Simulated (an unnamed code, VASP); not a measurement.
# In9GaAs2P8 (InP/InGaAs (001) superlattice, 16 and 4 atomic planes, on InP): VASP beside the unnamed code, part 2 of 2

Wanted: the spread between two codes on one cell, functional and k mesh. Of the first pair: The structure shown is the start of the unnamed-code relaxation below; VASP solves that cell, so the two are compared at the walk's first step.

VASP 6.6.1 and the unnamed code.

So far: The structure; the unnamed code: relaxation, PBE.

## 3. VASP: single point, PBE, start cell, pair 1

Level of this step: PBE; plane waves and PAW (In_d, P, Ga_d, As) (VASP).

The same cell, functional, mesh and smearing now go to VASP, with its own data sets.

Lines of VASP's logs that name or quote its potential files are left out.

Contents of INCAR:

```
SYSTEM = In9GaAs2P8
PREC = Accurate
ENCUT = 400
EDIFF = 1E-06
NELM = 120
ISMEAR = -1
SIGMA = 0.025
LREAL = Auto
ALGO = Normal
GGA = PE
NBANDS = 424
LORBIT = 11
LWAVE = .FALSE.
LCHARG = .FALSE.
ISIF = 2
LASPH = .TRUE.
GGA_COMPAT = .FALSE.
EFERMI = MIDGAP
KPAR = 4
```

Contents of POSCAR:

```
In9GaAs2P8
1.0
    8.4287100000      0.0000000000      0.0000000000
    0.0000000000      8.4287100000      0.0000000000
    0.0000000000      0.0000000000     29.8205000000
In P Ga As
36 32 4 8
Direct
    0.0002254200      0.9972819091      0.9997015476
    0.2484247293      0.2508924853      0.0995389078
    0.2485077788      0.7481927839      0.0997602321
    0.4980833366      0.0045558573      0.9998893379
    0.0012694707      0.0011745570      0.1999698194
    0.2474993208      0.2455654543      0.3004309116
    0.2504179169      0.7480741418      0.2992002146
    0.4976206323      0.0010321864      0.2001307825
    0.0009847296      0.9998445788      0.3998792777
    0.2518297581      0.2511297696      0.4995690884
    0.2483298156      0.7492249704      0.4995489680
    0.4959952353      0.9982073176      0.4001609631
    0.0002847411      0.9988123924      0.5995707651
    0.2501924968      0.2505840158      0.6998809544
    0.2509043495      0.7481334629      0.6989788904
    0.4994239925      0.9990140840      0.5994902835
    0.2508213001      0.2532534635      0.9000687447
    0.2516755233      0.7492605630      0.8998809544
    0.4986765472      0.5000527957      0.0002112641
    0.7530689750      0.7533062592      0.0995288476
    0.7503876631      0.2512958685      0.0992505156
    0.0010321864      0.4981663861      0.0009087708
    0.4987951893      0.5004324505      0.2004895961
    0.7482046482      0.7511825653      0.3000184437
    0.7523808507      0.2498602989      0.3004107912
    0.0006762601      0.5024375023      0.1996914874
    0.5006460063      0.5029476634      0.3998692175
    0.7506130831      0.7512656148      0.4995087272
    0.7525469497      0.2514856959      0.4997199913
    0.0017796318      0.5047747520      0.4001710233
    0.5015002296      0.4970155575      0.5995506447
    0.7515384917      0.7512656148      0.6995892088
    0.7513605285      0.2495162368      0.6997702922
    0.0018389528      0.4994833136      0.5995808253
    0.7510995158      0.7513961211      0.8995389078
    0.0012694707      0.5002307589      0.7990610486
    0.2501213116      0.9978039344      0.0496504083
    0.5002070305      0.2486501493      0.1501483879
    0.5033510466      0.7495215757      0.1491691957
    0.7498419094      0.0004864327      0.0507805033
    0.2489942115      0.0002491484      0.2496604685
    0.5019154770      0.2511534980      0.3500410791
    0.4987477325      0.7488571798      0.3493402190
    0.7527486413      0.0029779171      0.2495095656
    0.2535856614      0.0029779171      0.4499388005
    0.4996138199      0.2486976062      0.5503898325
    0.4984629914      0.7527605055      0.5498901762
    0.7490470072      0.0002847411      0.4498214316
    0.2501806326      0.9985157871      0.6497308898
    0.4998155115      0.2481637166      0.7499404772
    0.5007053274      0.7511588369      0.7486795996
    0.7509808737      0.0032152014      0.6491406918
    0.7511232442      0.5001951663      0.0494592646
    0.9994056030      0.7540062477      0.1506413373
    0.9999750852      0.2522450055      0.1489311044
    0.2479976177      0.4978341881      0.0496504083
    0.7477419439      0.4992341651      0.2500595228
    0.0008423590      0.7499842799      0.3501115005
    0.0004033832      0.2472027155      0.3504401335
    0.2502755463      0.4992816220      0.2492111132
    0.7496639462      0.4990443377      0.4491004510
    0.9994056030      0.7490232788      0.5491490753
    0.9980649471      0.2492433599      0.5501483879
    0.2502755463      0.5000172031      0.4487885850
    0.7494029335      0.5009188832      0.6499086199
    0.0013406559      0.7508385032      0.7490987743
    0.0014592980      0.2494569157      0.7490115860
    0.2516043380      0.4989850167      0.6495900471
    0.0028355466      0.0019575949      0.8006908000
    0.5023307244      0.0016253970      0.7996210660
    0.5008121053      0.4981426577      0.7991616505
    0.7488097230      0.2503467316      0.8991499137
    0.2502043610      0.0006169390      0.8502104257
    0.5019747980      0.2510823127      0.9496084908
    0.4999222894      0.7510995158      0.9493200986
    0.7484182040      0.9981361323      0.8495498063
    0.7498893662      0.5016188717      0.8488187656
    0.9996191588      0.7469944986      0.9502892306
    0.0015660759      0.2487687914      0.9498700558
    0.2499196200      0.5007053274      0.8496202277
```

Contents of KPOINTS:

```
Automatic mesh
0
Gamma
2 2 1
0 0 0
```

PAW data sets: In_d, P, Ga_d and As (PBE family, release 64).

Launch:

```console
$ mpirun -np 8 vasp_std
```

Numbers of over 12 decimals in the logs are rounded to 6 here.

What it wrote:

```text
[banner, memory and clock lines left out]
running    8 mpi-ranks, on    1 nodes
[...]
|                                                                             |
|           W    W    AA    RRRRR   N    N  II  N    N   GGGG   !!!           |
|           W    W   A  A   R    R  NN   N  II  NN   N  G    G  !!!           |
|           W    W  A    A  R    R  N N  N  II  N N  N  G       !!!           |
|           W WW W  AAAAAA  RRRRR   N  N N  II  N  N N  G  GGG   !            |
|           WW  WW  A    A  R   R   N   NN  II  N   NN  G    G                |
|           W    W  A    A  R    R  N    N  II  N    N   GGGG   !!!           |
|                                                                             |
|     For optimal performance we recommend to set                             |
|       NCORE = 2 up to number-of-cores-per-socket                            |
|     NCORE specifies how many cores store one orbital (NPAR=cpu/NCORE).      |
|     This setting can greatly improve the performance of VASP for DFT.       |
|     The default, NCORE=1 might be grossly inefficient on modern             |
|     multi-core architectures or massively parallel machines. Do your        |
|     Unfortunately you need to use the default for GW and RPA                |
|     calculations (for HF NCORE is supported but not extensively tested      |
|     yet).                                                                   |
|                                                                             |

 LDA part: xc-table for (Slater+PW92), standard interpolation
 POSCAR, INCAR and KPOINTS ok, starting setup
[...]
entering main loop
       N       E                     dE             d eps       ncg     rms          rms(c)
DAV:   1     0.773376431521E+04    0.77338E+04   -0.25735E+05  3392   0.166E+03
DAV:   2     0.123115716950E+04   -0.65026E+04   -0.63681E+04  3392   0.479E+02
DAV:   3    -0.170558208372E+03   -0.14017E+04   -0.13065E+04  3848   0.228E+02
DAV:   4    -0.335763163294E+03   -0.16520E+03   -0.16106E+03  4344   0.708E+01
[...]
DAV:  15    -0.329976849916E+03   -0.25435E-05   -0.21848E-05  4232   0.187E-02    0.178E-02
DAV:  16    -0.329976847839E+03    0.20773E-05   -0.11695E-05  4496   0.110E-02    0.506E-03
DAV:  17    -0.329976847871E+03   -0.31490E-07   -0.22725E-06  2304   0.458E-03
   1 F= -.32997685E+03 E0= -.32997612E+03  d E =-.146165E-02
```

OUTCAR, selected parts (step 3):

```text
  FREE ENERGIE OF THE ION-ELECTRON SYSTEM (eV)
  ---------------------------------------------------
  free  energy   TOTEN  =      -329.9768478705 eV

  energy  without entropy=     -329.9753862156  energy(sigma->0) =     -329.97611704
```

The run ends at a pressure of 0.23 GPa, with forces up to 1.3 eV/Å.

## 4. Differences

Known differences besides the potentials themselves: the data sets hold 800 valence electrons in the unnamed code (on its default PAW (the set named soft_2) files) and 720 in VASP; the cutoff is 420 eV in the unnamed code and 400 eV in VASP (PREC = Accurate, projectors in real space). Total energies have different zeros and are not compared.

Forces on 10 of the 80 atoms, those with the largest forces and the largest differences (eV/Å; atoms numbered as in POSCAR):

```csv
atom,"unnamed code x, y, z","VASP x, y, z"
In1,"-0.101, 0.093, 0.685","-0.100, 0.094, 0.696"
In22,"-0.159, -0.072, 0.319","-0.160, -0.070, 0.332"
In36,"-0.024, -0.024, -0.693","-0.025, -0.024, -0.708"
P51,"0.007, -0.049, 1.161","0.007, -0.049, 1.155"
As73,"0.124, 0.069, -1.225","0.125, 0.068, -1.224"
As74,"0.815, 0.101, -0.590","0.816, 0.105, -0.594"
As76,"0.163, 1.118, -0.684","0.164, 1.114, -0.687"
As77,"-0.823, -0.926, 0.073","-0.821, -0.921, 0.077"
As79,"-1.020, 0.038, -0.536","-1.018, 0.029, -0.536"
As80,"0.910, 0.007, -0.742","0.907, 0.009, -0.743"
```

The forces differ by 2.6 meV/Å r.m.s., which is 0.9 % of the r.m.s. force of 0.284 eV/Å (both taken over all components).

## 5. The unnamed code: relaxation, PBE

This run makes the geometry at which the two programs are then compared. The cell compared in this pair holds 2108.95 Å³, against 2118.54 Å³ for the pair before.

The structure compared here is the end of the unnamed-code relaxation.

This is the run of step 2 again, met here at its other cell.

## 6. VASP: single point, PBE, cell relaxed in part, pair 2

The same cell, functional, mesh and smearing now go to VASP, with its own data sets.

INCAR, as its differences from that of step 3:

```diff
@@ -2,3 +2,3 @@
 PREC = Accurate
-ENCUT = 400
+ENCUT = 500
 EDIFF = 1E-06
```

Contents of POSCAR:

```
In9GaAs2P8
1.0
    8.4287100000      0.0000000000      0.0000000000
    0.0000000000      8.4287100000      0.0000000000
    0.0000000000      0.0000000000     29.6855470000
In P Ga As
36 32 4 8
Direct
    0.9978900000      0.0031900000      0.0001900000
    0.2496700000      0.2506100000      0.1010700000
    0.2497700000      0.7495800000      0.0995600000
    0.5023900000      0.0032400000      0.0019200000
    0.0008100000      0.9994700000      0.2008000000
    0.2505300000      0.2498700000      0.3008300000
    0.2505200000      0.7503500000      0.3010300000
    0.4997700000      0.9994900000      0.2005900000
    0.0000900000      0.0003900000      0.4008800000
    0.2498200000      0.2507900000      0.5008300000
    0.2497900000      0.7495600000      0.5006400000
    0.5005400000      0.0003800000      0.4010400000
    0.0010000000      0.9996800000      0.6010300000
    0.2530600000      0.2478500000      0.7005600000
    0.2531600000      0.7527400000      0.7020800000
    0.4997200000      0.9996500000      0.5996500000
    0.2523300000      0.2474400000      0.8951800000
    0.2527000000      0.7538800000      0.8952900000
    0.5023800000      0.4967200000      0.0004200000
    0.7508700000      0.7495700000      0.1010800000
    0.7508300000      0.2507100000      0.1015300000
    0.9980100000      0.4967500000      0.0000700000
    0.4997600000      0.5007800000      0.2007600000
    0.7500700000      0.7503600000      0.3008300000
    0.7500900000      0.2498800000      0.3005300000
    0.0008200000      0.5008000000      0.2010700000
    0.5005600000      0.4999200000      0.4008100000
    0.7508600000      0.7495900000      0.5008200000
    0.7508500000      0.2507500000      0.5011200000
    0.0000700000      0.4999300000      0.4005500000
    0.4998300000      0.5006900000      0.6013400000
    0.7476900000      0.7528200000      0.7006000000
    0.7476300000      0.2477800000      0.7001900000
    0.0009600000      0.5006500000      0.6014900000
    0.7480100000      0.7533400000      0.8956500000
    0.9975800000      0.4983700000      0.7956900000
    0.2487000000      0.0028100000      0.0503500000
    0.4997800000      0.2503500000      0.1509900000
    0.4989900000      0.7498900000      0.1502800000
    0.7517200000      0.0008400000      0.0517200000
    0.2505300000      0.9998000000      0.2508600000
    0.5006100000      0.2499000000      0.3508000000
    0.5005300000      0.7504000000      0.3510100000
    0.7500600000      0.9996200000      0.2505500000
    0.2501000000      0.0003900000      0.4509100000
    0.4998500000      0.2516700000      0.5507300000
    0.5000500000      0.7486600000      0.5504200000
    0.7505500000      0.0004600000      0.4511100000
    0.2528100000      0.9989000000      0.6504500000
    0.5009400000      0.2501700000      0.7519300000
    0.5033300000      0.7499900000      0.7532000000
    0.7479800000      0.9998500000      0.6497500000
    0.7506100000      0.4994100000      0.0511200000
    0.0016700000      0.7496800000      0.1506100000
    0.0007300000      0.2505700000      0.1513400000
    0.2498200000      0.4973200000      0.0497800000
    0.7499800000      0.5006200000      0.2507400000
    0.0000800000      0.7504700000      0.3508200000
    0.0000100000      0.2498400000      0.3506200000
    0.2506000000      0.5004200000      0.2510600000
    0.7507500000      0.4998600000      0.4507600000
    0.0006200000      0.7496600000      0.5509900000
    0.0008400000      0.2506600000      0.5512800000
    0.2498900000      0.4999500000      0.4505500000
    0.7502000000      0.5006900000      0.6513100000
    0.9978300000      0.7621500000      0.7503300000
    0.9997500000      0.2386300000      0.7490100000
    0.2506000000      0.5015500000      0.6519600000
    0.9977900000      0.0025800000      0.7947200000
    0.5024200000      0.0023300000      0.7956100000
    0.5029600000      0.4977700000      0.7958900000
    0.7477200000      0.2474900000      0.8950300000
    0.2495500000      0.0006400000      0.8402300000
    0.5116800000      0.2472000000      0.9458500000
    0.4999000000      0.7524800000      0.9494100000
    0.7505200000      0.0106900000      0.8433900000
    0.7388900000      0.4898200000      0.8465600000
    0.0007400000      0.7501700000      0.9479400000
    0.9886100000      0.2498000000      0.9444300000
    0.2617800000      0.5007000000      0.8433900000
```

KPOINTS is that of step 3.

Launch:

```console
$ mpirun -np 8 vasp_std
```

What it wrote:

```text
[banner, memory and clock lines left out]
running    8 mpi-ranks, on    1 nodes
[...]
[... a notice as in an earlier step ...]

 LDA part: xc-table for (Slater+PW92), standard interpolation
 POSCAR, INCAR and KPOINTS ok, starting setup
[...]
entering main loop
       N       E                     dE             d eps       ncg     rms          rms(c)
DAV:   1     0.865569892029E+04    0.86557E+04   -0.28867E+05  3392   0.193E+03
DAV:   2     0.150384128457E+04   -0.71519E+04   -0.70107E+04  3392   0.546E+02
DAV:   3    -0.128669869293E+03   -0.16325E+04   -0.15204E+04  3824   0.249E+02
DAV:   4    -0.334334456295E+03   -0.20566E+03   -0.20019E+03  4328   0.800E+01
[...]
DAV:  15    -0.331209744560E+03   -0.38679E-05   -0.32165E-05  5088   0.213E-02    0.347E-02
DAV:  16    -0.331209746750E+03   -0.21906E-05   -0.77689E-06  3008   0.730E-03    0.112E-02
DAV:  17    -0.331209745806E+03    0.94433E-06   -0.10572E-06  2352   0.658E-03
   1 F= -.33120975E+03 E0= -.33120879E+03  d E =-.190771E-02
```

Parts of OUTCAR (step 6):

```text
  FREE ENERGIE OF THE ION-ELECTRON SYSTEM (eV)
  ---------------------------------------------------
  free  energy   TOTEN  =      -331.2097458060 eV

  energy  without entropy=     -331.2078380924  energy(sigma->0) =     -331.20879195
```

The run ends at a pressure of 0.25 GPa, with forces up to 0.021 eV/Å.

## 7. Differences

What differs besides the data sets and the points named for the pairs above, as far as they apply: the data sets hold 800 valence electrons in the unnamed code (on its default PAW (the set named soft_2) files) and 720 in VASP; the cutoff is 420 eV in the unnamed code and 500 eV in VASP (PREC = Accurate, projectors in real space). Total energies have different zeros and are not compared.

The two programs side by side:

```
              quantity  unnamed  VASP  difference
        pressure (GPa)    0.27   0.25       +0.02
gap on the k mesh (eV)   0.220  0.217      +0.003
```

The largest component of a force difference here is 15 meV/Å. A gap on the mesh is an upper bound, since the band edges may lie between its points.

## 8. Results

```yaml
r_m_s_force_difference_single_point_pbe_start_cell_pair_1: 0.90 % of the r.m.s. force
difference_in_gap_on_the_k_mesh_single_point_pbe_cell_relaxed_in_part_pair_2: 0.0033 eV
```

What this shows: The r.m.s. force difference is 0.90 % of the r.m.s. force (single point, PBE, start cell, pair 1), within the 3 % picked in this series as the mark of a large difference. The data sets hold unlike numbers of valence electrons (800 in the unnamed code and 720 in VASP), so part of the differences may come from the potentials. Such differences can come from data sets, numerical settings and the points named under the comparisons, not from the functional's error against experiment.

[Lines on the potential files, build, host, timing and source positions are cut from VASP's logs without a mark.]

[Logs are printed without paths, hosts, clocks, repeated set-up lines and the standing remarks that a program may print on its own settings, such as how far it seeks lower states.]

[Hosts, paths, dates, database ids (printed as entryN), source tags and the programs' standing remarks are cut or masked in the printed files.]

[VASP runs that did not converge can be left out without a line of their own.]
